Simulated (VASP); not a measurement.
Consider the following.

```yaml
crystal:
  lattice:
    - [0.00000, 2.22255, 2.22255]
    - [2.20055, 0.02201, 2.20055]
    - [2.20055, 2.20055, 0.02201]
  atoms:
    - { symbol: Al, position: [0.00000, 0.00000, 0.00000] }
    - { symbol: N, position: [0.25000, 0.25000, 0.25000] }
```

Computed with PBE GGA, VASP's PBE PAW potentials (set 64) (plane waves; VASP). Numerical set-up: 600 eV cut-off, 10×10×10 Γ-centred mesh, Gaussian smearing of 0.050 eV, potentials Al N.

Problem. Predict the energy per atom (σ→0).

Solution. 
- energy per atom (σ→0): -7.422 eV/atom

The absolute energy has meaning only against runs of the same code, potentials and settings.

The compound is AlN in the zinc blende structure, a metastable form; wurtzite is the usual one. This cell was strained or had an atom moved on purpose.
